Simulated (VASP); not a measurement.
Computed with PBEsol GGA, VASP's PBE PAW potentials (set 64) (plane waves; VASP).

VASP input:

### POSCAR
```
CdTe
1.0
  6.6096000000   0.0000000000   0.0000000000
  0.0000000000   4.5820520000   0.0000000000
  0.0000000000   0.0000000000   4.5453955840
Cd Te
2 2
Direct
  0.0000000000   0.0000000000   0.0000000000
  0.5000000000   0.5000000000   0.5000000000
  0.2500000000   0.0000000000   0.5000000000
  0.7500000000   0.5000000000   0.0000000000
```

### KPOINTS
```
Automatic mesh
0
Gamma
4 5 5
0 0 0
```

INCAR:
```
SYSTEM = CdTe
PREC = Accurate; ENCUT = 500; LREAL = .False.
LASPH = .True.
EDIFF = 1E-6; NELM = 100; ALGO = Normal
LMAXMIX = 4
ISMEAR = 0; SIGMA = 0.05
GGA = PS
IBRION = 2; NSW = 30; ISIF = 3
EDIFFG = -0.01
LWAVE = .False.; LCHARG = .False.
LATTICE_CONSTRAINTS = .FALSE. .FALSE. .TRUE.
```

POTCAR, in this order: Cd Te (PBE.64 set). Program: vasp_std.

The resulting files:

### OSZICAR
```
       N       E                     dE             d eps       ncg     rms          rms(c)
DAV:   1     0.222180452825E+03    0.22218E+03   -0.16067E+04  1188   0.138E+03
DAV:   2    -0.547314245523E+00   -0.22273E+03   -0.21711E+03  1362   0.323E+02
DAV:   3    -0.113458822225E+02   -0.10799E+02   -0.10778E+02  1422   0.738E+01
DAV:   4    -0.114752441072E+02   -0.12936E+00   -0.12935E+00  1518   0.712E+00
DAV:   5    -0.114766009181E+02   -0.13568E-02   -0.13568E-02  1434   0.745E-01    0.778E+00
DAV:   6    -0.109946525596E+02    0.48195E+00   -0.12253E+00  1278   0.120E+01    0.631E+00
DAV:   7    -0.109638498798E+02    0.30803E-01   -0.36349E-01  1284   0.336E+00    0.253E+00
DAV:   8    -0.109613796377E+02    0.24702E-02   -0.29675E-02  1356   0.199E+00    0.776E-01
DAV:   9    -0.109614085660E+02   -0.28928E-04   -0.30341E-03  1320   0.608E-01    0.223E-01
DAV:  10    -0.109613435806E+02    0.64985E-04   -0.51525E-04  1340   0.226E-01    0.786E-02
DAV:  11    -0.109613920569E+02   -0.48476E-04   -0.30765E-04  1292   0.144E-01    0.428E-02
DAV:  12    -0.109613825112E+02    0.95457E-05   -0.44683E-05  1398   0.672E-02    0.286E-02
DAV:  13    -0.109613822252E+02    0.28605E-06   -0.13000E-05  1284   0.183E-02    0.285E-02
DAV:  14    -0.109613831196E+02   -0.89438E-06   -0.20933E-06  1078   0.862E-03
   1 F= -.10961383E+02 E0= -.10961383E+02  d E =-.109614E+02
       N       E                     dE             d eps       ncg     rms          rms(c)
DAV:   1    -0.109676487063E+02   -0.62665E-02   -0.29281E-01  1230   0.444E+00    0.560E-01
DAV:   2    -0.109630972038E+02    0.45515E-02   -0.14906E-02  1308   0.145E+00    0.198E-01
DAV:   3    -0.109623384097E+02    0.75879E-03   -0.14573E-03  1290   0.312E-01    0.151E-01
DAV:   4    -0.109621242254E+02    0.21418E-03   -0.34460E-04  1260   0.146E-01    0.248E-02
DAV:   5    -0.109621161714E+02    0.80541E-05   -0.57112E-05  1344   0.798E-02    0.227E-02
DAV:   6    -0.109621160141E+02    0.15729E-06   -0.36941E-06  1218   0.175E-02
   2 F= -.10962116E+02 E0= -.10962116E+02  d E =-.732895E-03
```

File OUTCAR:
```
------------------------ aborting loop because EDIFF is reached ----------------------------------------
  FORCE on cell =-STRESS in cart. coord.  units (eV):
  Direction    XX          YY          ZZ          XY          YZ          ZX
  --------------------------------------------------------------------------------------
  Total       -0.5159374     -0.1906256      0.0080284      0.0000000      0.0000000      0.0000000
  in kB       -5.9841707     -2.2109976      0.0931187      0.0000000      0.0000000      0.0000000
  external PRESSURE =      -2.7006832 kB  Pullay stress =       0.0000000 kB
  volume of cell :      138.13
      direct lattice vectors                 reciprocal lattice vectors
     6.609600000  0.000000000  0.000000000     0.151295086  0.000000000  0.000000000
     0.000000000  4.582052000  0.000000000     0.000000000  0.218242831  0.000000000
     0.000000000  0.000000000  4.561087411     0.000000000  0.000000000  0.219245963
  FREE ENERGIE OF THE ION-ELECTRON SYSTEM (eV)
  ---------------------------------------------------
  free  energy   TOTEN  =       -10.9621160141 eV

  energy  without entropy=      -10.9621160141  energy(sigma->0) =      -10.96211601

 reached required accuracy - stopping structural energy minimisation
```
(Selected blocks of OUTCAR.)

### CONTCAR
```
CdTe
   1.00000000000000
     6.6096000000000004    0.0000000000000000    0.0000000000000000
     0.0000000000000000    4.5820520000000000    0.0000000000000000
     0.0000000000000000    0.0000000000000000    4.5610874113550164
  Cd              Te
     2     2
Direct
     0.9996640878259178    1.0000000000000000    1.0000000000000000
     0.4996640878259178    0.5000000000000000    0.5000000000000000
     0.2503359121740822    1.0000000000000000    0.5000000000000000
     0.7503359121740822    0.5000000000000000    0.0000000000000000
```

The compound is CdTe in the zinc blende structure. This cell stands for a (110) film, as a strained bulk crystal without vacuum or surfaces. Its in-plane strain is held at +2 % along the first axis and +0 % along the second, counted from a cubic lattice constant of 6.48 Å, and only the third axis and the atoms relax. Symmetry was kept, so distortions that lower it aren't found.
